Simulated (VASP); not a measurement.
Calculation: exact exchange on PBE orbitals, VASP's PBE PAW potentials (set 64) (plane waves; VASP 6.6.1).

VASP ran on this input.

INCAR:
```
ISMEAR = 0   # Gaussian
ALDAC = 0.0
PREC = Normal
LASPH = .TRUE.   # aspherical one-centre terms
SIGMA = 0.01
AEXX = 1.0
SYSTEM = GaN
ENCUT = 500
LCHARG = .FALSE.
EDIFF = 1E-8
LWAVE = .FALSE.
ALGO = Eigenval
LHFCALC = .TRUE.
ISYM = 3
GGA = PE   # PBE
AGGAC = 0.0
LREAL = .FALSE.   # projection in real space or not
PRECFOCK = Normal
NELM = 1   # most electronic steps
```

**KPOINTS**
```
Automatic
0
G
4 4 4
0 0 0
```

### POSCAR
```
GaN
3.2381810
  0.0000000000   0.7071068603   0.7071068603
  0.7071068603   0.0000000000   0.7071068603
  0.7071068603   0.7071068603   0.0000000000
Ga N
1 1
Cartesian
  0.0000000000   0.0000000000   0.0000000000
  0.3535534302   0.3535534302   0.3535534302
```

POTCAR, in this order: Ga_d_GW N_GW_new (PBE.64 set). Program: vasp_std. Read from the step before: WAVECAR.

Output of the run:

File OSZICAR:
```
       N       E                     dE             d eps       ncg     rms          rms(c)
EIG:   1    -0.228989478378E+02   -0.22899E+02    0.00000E+00     0   0.000E+00
   1 F= -.22898948E+02 E0= -.22898948E+02  d E =-.118159E-18
```

**OUTCAR**
```
------------------------ aborting loop because EDIFF is reached ----------------------------------------
  volume of cell :       24.01
      direct lattice vectors                 reciprocal lattice vectors
     0.000000000  2.289740000  2.289740000    -0.218365404  0.218365404  0.218365404
     2.289740000  0.000000000  2.289740000     0.218365404 -0.218365404  0.218365404
     2.289740000  2.289740000  0.000000000     0.218365404  0.218365404 -0.218365404
  FREE ENERGIE OF THE ION-ELECTRON SYSTEM (eV)
  ---------------------------------------------------
  free  energy   TOTEN  =       -22.8989478378 eV

  energy  without entropy=      -22.8989478378  energy(sigma->0) =      -22.89894784

  exchange ACFDT corr.  =         0.00000000  see jH, gK, PRB 81, 115126
```
(Selected blocks of OUTCAR.)

The energy is that of exact exchange on fixed PBE orbitals and holds no correlation energy.

The compound is GaN in the zinc blende structure, a metastable form; wurtzite is the usual one. This cell is one point of a volume scan, at 1.04 of the reference volume. The k-mesh is coarse (spacing up to 0.59 per Å, 2π included), so the numbers may not be converged in it.
